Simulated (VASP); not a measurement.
# Pd in VASP: notebook

Pd is run at these levels: LDA; tasks: relaxation of the atoms, single point.

All numbers are computed with VASP 6.6.1; they aren't measurements. Logs are shortened: lines on timing, memory, paths and dates and some standing lists are left out, and cuts for length are marked.

## Step 1: The cell of the first run

The cell holds a slab with vacuum, 7 atoms: a = 3.840 Å, b = 2.715 Å, c = 21.957 Å, α = 90.00°, β = 90.00°, γ = 90.00°.

## Step 2: Relaxation of the atoms, LDA

Contents of INCAR:

```
ALGO = Normal ; EDIFF = 1E-6
EDIFFG = -0.02 ; ENCUT = 520
GGA = CA ; IBRION = 2
ISIF = 2 ; ISMEAR = -1
KPAR = 4 ; LASPH = T
LCHARG = F ; LREAL = F
LWAVE = F ; NELM = 80
NSW = 60 ; PREC = Accurate
SIGMA = 0.05
```

Contents of KPOINTS:

```
k-points
0
Gamma
  12 16 1
```

Contents of POSCAR:

```
Pd
1.0
    3.8402491778      0.0000000000      0.0000000000
    0.0000000000      2.7154662350      0.0000000000
    0.0000000000      0.0000000000     21.9566962876
Pd
7
Selective dynamics
Direct
    0.0000000000      0.0000000000      0.6855105750  T T T
    0.5000000000      0.5000000000      0.6236737170  T T T
    0.0000000000      0.0000000000      0.5618368580  F F F
    0.5000000000      0.5000000000      0.5000000000  F F F
    0.0000000000      0.0000000000      0.4381631420  F F F
    0.5000000000      0.5000000000      0.3763262830  T T T
    0.0000000000      0.0000000000      0.3144894250  T T T
```

Potentials or basis: VASP PAW LDA potentials, release 64 (Pd).

Command:

```
> cat potpaw_LDA.64/Pd/POTCAR > POTCAR
> mpirun -np 4 vasp_std > vasp.out
```

OUTCAR:

```text
EDIFF = 1E-6
   EDIFFG = -0.02
   ENCUT = 520
   GGA = CA
   IBRION = 2
   ISIF = 2
   ISMEAR = -1
   LASPH = T
   LREAL = F
   NELM = 80
   NSW = 60
   PREC = Accurate

 ion  position               nearest neighbor table
   1  0.000  0.000  0.686-   2 2.72   2 2.72   2 2.72   2 2.72   3 2.72
   2  0.500  0.500  0.624-   1 2.72   1 2.72   1 2.72   1 2.72   3 2.72   3 2.72   3 2.72   3 2.72
                             4 2.72
   3  0.000  0.000  0.562-   5 2.72   4 2.72   4 2.72   4 2.72   4 2.72   2 2.72   2 2.72   2 2.72
                             2 2.72   1 2.72
   4  0.500  0.500  0.500-   3 2.72   5 2.72   3 2.72   5 2.72   3 2.72   5 2.72   3 2.72   5 2.72
                             2 2.72   6 2.72
   5  0.000  0.000  0.438-   3 2.72   4 2.72   4 2.72   4 2.72   4 2.72   6 2.72   6 2.72   6 2.72
                             6 2.72   7 2.72
   6  0.500  0.500  0.376-   7 2.72   7 2.72   7 2.72   7 2.72   5 2.72   5 2.72   5 2.72   5 2.72
                             4 2.72
   7  0.000  0.000  0.314-   6 2.72   6 2.72   6 2.72   6 2.72   5 2.72

  LATTYP: Found a simple orthorhombic cell.
 ALAT       =     2.7154662350
 B/A-ratio  =     1.4142135624
 C/A-ratio  =     8.0857924155

  Lattice vectors:

 A1 = (   0.0000000000,  -2.7154662350,   0.0000000000)
 A2 = (   3.8402491778,   0.0000000000,   0.0000000000)
 A3 = (   0.0000000000,   0.0000000000,  21.9566962876)

Analysis of symmetry for initial positions (statically):
=====================================================================
 Subroutine PRICEL returns:
 Original cell was already a primitive cell.

 Routine SETGRP: Setting up the symmetry group for a
 simple orthorhombic supercell.

 Subroutine GETGRP returns: Found  8 space group operations
 (whereof  8 operations were pure point group operations)
 out of a pool of  8 trial point group operations.

The static configuration has the point symmetry D_2h.

Analysis of symmetry for dynamics (positions and initial velocities):
=====================================================================
 Subroutine PRICEL returns:
 Original cell was already a primitive cell.

 Routine SETGRP: Setting up the symmetry group for a
 simple orthorhombic supercell.

 Subroutine GETGRP returns: Found  8 space group operations
 (whereof  8 operations were pure point group operations)
 out of a pool of  8 trial point group operations.

The dynamic configuration has the point symmetry D_2h.

Analysis of constrained symmetry for selective dynamics:
=====================================================================
 Subroutine PRICEL returns:
 Original cell was already a primitive cell.

 Routine SETGRP: Setting up the symmetry group for a
 simple orthorhombic supercell.

 Subroutine GETGRP returns: Found  8 space group operations
[... 123 lines left out ...]
   PSTRESS=    0.0 pullay stress
   NELECT =      70.0000    total number of electrons
   NUPDOWN=      -1.0000    fix difference up-down
   EMIN   =  10.00;   EMAX   =-10.00  energy-range for DOS
   EFERMI =   0.00;   METHOD = LEGACY
   ISMEAR =    -1;   SIGMA  =   0.05  broadening in eV -4-tet -1-fermi 0-gaus
   EFERMI_NEDOS =   21; number of points for ismear=-14 and -15
   IALGO  =     38    algorithm
   IMIX   =      4    mixing-type and parameters
     AMIX     =   0.40;   BMIX     =  1.00
     AMIX_MAG =   1.60;   BMIX_MAG =  1.00
  volume/ion in A,a.u.               =      32.71       220.73
  Fermi-wavevector in a.u.,A,eV,Ry     =   1.102852  2.084088 16.548529  1.216283
  Thomas-Fermi vector in A             =   2.239301
   LORBIT       =      0    0 simple, 1 ext, 2 COOP (PROOUT), +10 PAW based schemes
   GGA     = CA    functional components
   LHFCALC =     F    Hartree Fock is set to
   AEXX    =    0.0000 exact exchange contribution
   IVDW    =     0    specifies the selected vdW correction
   LEPSILON=     F    determine dielectric tensor
   LRPA    =     F    only Hartree local field effects (RPA)
 conjugate gradient relaxation of ions
 non-spin polarized calculation
  energy-cutoff  :      520.00
  volume of cell :      228.97
 maximum number of plane-waves:      6224
 NGX is ok and might be reduce to    30
   NGX = 15   NGY = 11   NGZ = 81

--------------------------------------- Ionic step        1  -------------------------------------------

 number of electron      70.0000002 magnetization

 Free energy of the ion-electron system (eV)
  ---------------------------------------------------
  ext. energy  EPLUGINS =         0.00000000
  ---------------------------------------------------
  free energy    TOTEN  =       -42.55340555 eV

  energy without entropy =      -42.41536173  energy(sigma->0) =      -42.48438364

------------------------ aborting loop because EDIFF is reached ----------------------------------------

  FORCE on cell =-STRESS in cart. coord.  units (eV):
  Direction    XX          YY          ZZ          XY          YZ          ZX
  --------------------------------------------------------------------------------------
  -------------------------------------------------------------------------------------
  Total       -4.0628480     -4.9354508     -1.5849879      0.0000000      0.0000000      0.0000000
  in kB      -28.4295738    -34.5355677    -11.0908727      0.0000000      0.0000000      0.0000000
  external PRESSURE =     -24.6853381 kB  Pullay stress =       0.0000000 kB
[... 192 lines left out ...]
--------------------------------------- Ionic step        6  -------------------------------------------

 number of electron      70.0000005 magnetization

 Free energy of the ion-electron system (eV)
  ---------------------------------------------------
  ext. energy  EPLUGINS =         0.00000000
  ---------------------------------------------------
  free energy    TOTEN  =       -42.63019825 eV

  energy without entropy =      -42.49609648  energy(sigma->0) =      -42.56314736

 E-fermi :   1.4588     XC(G=0):  -6.8335

 val. band max:        1.4583144152   @ k =   0.0000   0.1250   0.0000
 cond. band min:       1.4638197712   @ k =   0.3333   0.4375   0.0000
 fundamental gap:      0.0055053560
 Fermi energy:         1.4588427236

 k-point     1 :       0.0000    0.0000    0.0000
  band No.  band energies     occupation
      1      -5.6493      2.00000
      2      -4.5777      2.00000
      3      -4.0743      2.00000
      4      -3.7143      2.00000
      5      -3.6280      2.00000
      6      -3.2843      2.00000
[... 1069 lines left out ...]
     41       6.1525      0.00000
     42       6.8578      0.00000

 [... further k-points ...]
[... 5 lines left out ...]
  --------------------------------------------------------------------------------------
  -------------------------------------------------------------------------------------
  Total       -2.1197941     -3.6144713     -0.3463051      0.0000000      0.0000000      0.0000000
  in kB      -14.8331522    -25.2920805     -2.4232526      0.0000000      0.0000000      0.0000000
  external PRESSURE =     -14.1828284 kB  Pullay stress =       0.0000000 kB
[... 22 lines left out ...]
  FREE ENERGIE OF THE ION-ELECTRON SYSTEM (eV)
  ---------------------------------------------------
  free  energy   TOTEN  =       -42.6301982530 eV

  energy  without entropy=      -42.4960964763  energy(sigma->0) =      -42.56314736

 reached required accuracy - stopping structural energy minimisation
```

OSZICAR:

```text
N       E                     dE             d eps       ncg     rms          rms(c)
DAV:   1     0.466740372763E+03    0.46674E+03   -0.33430E+04  5292   0.148E+03
DAV:   2    -0.224033309385E+02   -0.48914E+03   -0.46720E+03  6082   0.322E+02
DAV:   3    -0.439853117672E+02   -0.21582E+02   -0.20503E+02  6204   0.633E+01
[... 78 lines left out ...]
DAV:   6    -0.426302363277E+02    0.75765E-05   -0.45445E-04  5524   0.134E-01    0.606E-02
DAV:   7    -0.426302076505E+02    0.28677E-04   -0.10891E-04  5426   0.111E-01    0.273E-02
DAV:   8    -0.426302003520E+02    0.72985E-05   -0.25631E-05  5640   0.399E-02    0.116E-02
DAV:   9    -0.426301982781E+02    0.20738E-05   -0.69215E-06  5530   0.160E-02    0.478E-03
DAV:  10    -0.426301982530E+02    0.25172E-07   -0.11817E-06  3068   0.752E-03
   6 F= -.42630198E+02 E0= -.42563147E+02  d E =-.141664E-02
```

CONTCAR:

```text
Pd
   1.00000000000000
     3.8402491778000001    0.0000000000000000    0.0000000000000000
     0.0000000000000000    2.7154662350000001    0.0000000000000000
     0.0000000000000000    0.0000000000000000   21.9566962875999998
  Pd
     7
Selective dynamics
Direct
     0.0000000000000000    0.0000000000000000    0.6817555007191693   T   T   T
     0.5000000000000000    0.5000000000000000    0.6261004347838279   T   T   T
     0.0000000000000000    0.0000000000000000    0.5618368579999995   F   F   F
     0.5000000000000000    0.5000000000000000    0.5000000000000000   F   F   F
     0.0000000000000000    0.0000000000000000    0.4381631420000005   F   F   F
     0.5000000000000000    0.5000000000000000    0.3738995652161721   T   T   T
     0.0000000000000000    0.0000000000000000    0.3182444992808308   T   T   T

  0.00000000E+00  0.00000000E+00  0.00000000E+00
  0.00000000E+00  0.00000000E+00  0.00000000E+00
  0.00000000E+00  0.00000000E+00  0.00000000E+00
  0.00000000E+00  0.00000000E+00  0.00000000E+00
  0.00000000E+00  0.00000000E+00  0.00000000E+00
  0.00000000E+00  0.00000000E+00  0.00000000E+00
  0.00000000E+00  0.00000000E+00  0.00000000E+00
```

Wall time 12 min (4 MPI ranks of Intel Xeon Platinum 8259CL at 2.50GHz (Skylake/Cascade Lake), shared host); peak memory 0.54 GiB.

Results:

* Free energy: -42.6302 eV
* Energy gained by relaxing: 11.0 meV/atom
* Ionic steps: 6
* Band gap on the k mesh: zero (bands 35 and 36 overlap by 0.51 eV)

The path:
```
step  energy change (eV)  largest force on free atoms (eV/Å)  pressure (GPa)
   1              0.0000                              0.5871           -2.47
   2             -0.0501                              0.3712           -2.20
   3             -0.0754                              0.0566           -1.71
   4             -0.0754                              0.0671           -1.70
   5             -0.0761                              0.0546           -1.62
   6             -0.0768                              0.0195           -1.42
```

Final structure:
```
Pd
1.0
     3.84025    0.00000    0.00000
     0.00000    2.71547    0.00000
     0.00000    0.00000   21.95670
Pd
7
Direct
  0.00000 0.00000 0.68176
  0.50000 0.50000 0.62610
  0.00000 0.00000 0.56184
  0.50000 0.50000 0.50000
  0.00000 0.00000 0.43816
  0.50000 0.50000 0.37390
  0.00000 0.00000 0.31824
```

Levels at points of the mesh, in eV from the Fermi level:
| k point | band 34 | band 35 | band 36 | band 37 | band 38 | band 39 |
| --- | --- | --- | --- | --- | --- | --- |
| (0.00, 0.00, 0.00) | -0.38 | -0.19 | -0.13 | 0.14 | 0.30 | 0.69 |
| (0.50, 0.00, 0.00) | -0.12 | -0.09 | -0.07 | 0.02 | 0.09 | 0.13 |
| (0.00, 0.50, 0.00) | 0.21 | 0.31 | 2.50 | 2.57 | 2.80 | 3.00 |
| (0.50, 0.50, 0.00) | 0.12 | 0.22 | 1.79 | 1.96 | 3.80 | 4.07 |

## Step 3: Single point, LDA

Contents of INCAR:

```
SYSTEM = Pd
  PREC = Accurate
  ENCUT = 520
  EDIFF = 1E-6
  ISMEAR = -1
  SIGMA = 0.05
  LREAL = .False.
  LASPH = .True.
  NELM = 60
  ALGO = Normal
  ISIF = 2
  LWAVE = .False.
  LCHARG = .True.
  LELF = .True.
  LVHAR = .True.
  NBANDS = 44
```

Contents of KPOINTS:

```
regular mesh
0
Gamma
  12 16 1
  0 0 0
```

Contents of POSCAR:

```
Pd
1.0
    3.8402491778      0.0000000000      0.0000000000
    0.0000000000      2.7154662350      0.0000000000
    0.0000000000      0.0000000000     21.9566962876
Pd
7
Direct
    0.0000000000      0.0000000000      0.6818529111
    0.5000000000      0.5000000000      0.6261148514
    0.0000000000      0.0000000000      0.5618368580
    0.5000000000      0.5000000000      0.5000000000
    0.0000000000      0.0000000000      0.4381631420
    0.5000000000      0.5000000000      0.3738851486
    0.0000000000      0.0000000000      0.3181470889
```

Potentials or basis: VASP PAW LDA potentials, release 64 (Pd).

Command:

```
> cat potpaw_LDA.64/Pd/POTCAR > POTCAR
> mpirun -np 1 vasp_std > vasp.out
```

It took 15 min on 1 thread of Intel Xeon Platinum 8259CL at 2.50GHz (Skylake/Cascade Lake), shared host; peak memory 0.54 GiB.

It converged, with:

```
Free energy            : -42.6302 eV
Largest force          : 0.117 eV/Å
Band gap on the k mesh : zero (bands 35 and 36 overlap by 0.51 eV)
```

Forces in eV/Å, atoms in the order of the input:
```
Pd   0.000  0.000  0.005
Pd   0.000  0.000 -0.016
Pd   0.000  0.000 -0.117
Pd   0.000  0.000  0.000
Pd   0.000  0.000  0.117
Pd   0.000  0.000  0.016
Pd   0.000  0.000 -0.005
```

Levels at points of the mesh, in eV from the Fermi level:
| k point | band 32 | band 33 | band 34 | band 35 | band 36 | band 37 | band 38 | band 39 | band 40 | band 41 |
| --- | --- | --- | --- | --- | --- | --- | --- | --- | --- | --- |
| (0.00, 0.00, 0.00) | -0.51 | -0.41 | -0.38 | -0.19 | -0.13 | 0.14 | 0.30 | 0.68 | 2.40 | 4.21 |
| (0.50, 0.00, 0.00) | -0.33 | -0.29 | -0.12 | -0.09 | -0.07 | 0.02 | 0.09 | 0.13 | 0.51 | 0.91 |
| (0.00, 0.50, 0.00) | -0.01 | 0.12 | 0.21 | 0.31 | 2.50 | 2.57 | 2.80 | 3.00 | 3.25 | 3.32 |
| (0.50, 0.50, 0.00) | -0.02 | 0.04 | 0.12 | 0.22 | 1.80 | 1.96 | 3.80 | 4.07 | 6.11 | 6.51 |
